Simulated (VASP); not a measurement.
OSZICAR of a VASP run on Yb (fcc):

OSZICAR:
```
       N       E                     dE             d eps       ncg     rms          rms(c)
DAV:   1     0.194840642109E+01    0.19484E+01   -0.38924E+03   808   0.710E+02
DAV:   2    -0.142691930633E+01   -0.33753E+01   -0.33638E+01   944   0.442E+01
DAV:   3    -0.144674942674E+01   -0.19830E-01   -0.19827E-01  1096   0.385E+00
DAV:   4    -0.144681495342E+01   -0.65527E-04   -0.65526E-04  1024   0.159E-01
DAV:   5    -0.144681503191E+01   -0.78485E-07   -0.78261E-07  1032   0.471E-03    0.741E+00
DAV:   6    -0.145532591247E+01   -0.85109E-02   -0.11473E-03   912   0.317E-01    0.444E+00
DAV:   7    -0.146015494620E+01   -0.48290E-02   -0.25026E-03   952   0.493E-01    0.524E-02
DAV:   8    -0.146016650495E+01   -0.11559E-04   -0.58934E-05   856   0.744E-02    0.151E-02
DAV:   9    -0.146016923908E+01   -0.27341E-05   -0.64202E-06  1048   0.252E-02    0.349E-03
DAV:  10    -0.146016821828E+01    0.10208E-05   -0.24724E-06   776   0.124E-02    0.276E-03
DAV:  11    -0.146016827885E+01   -0.60570E-07   -0.79620E-08   456   0.257E-03
   1 F= -.14601683E+01 E0= -.14601683E+01  d E =0.000000E+00
```

**Question.** Which electronic solver shows in the log?

**Answer.** It is blocked Davidson (ALGO = Normal, or the opening steps of other solvers). The INCAR had ALGO = Normal.

**Question.** Can the final energy be trusted as converged?

**Answer.** The run converged. It stopped with EDIFF = 1E-6, NELM = 100 (PBE GGA, plane waves, VASP's PBE PAW potentials (set 64)). The 4f electrons are frozen in the core of the lanthanide potential, so the filled 4f levels of divalent Yb are missing from the bands.

The system is Yb metal in the fcc structure. The cell was not relaxed at this level. The run is one of a series of settings (ISMEAR = -4, SIGMA removed against the base run), some of them coarse on purpose.
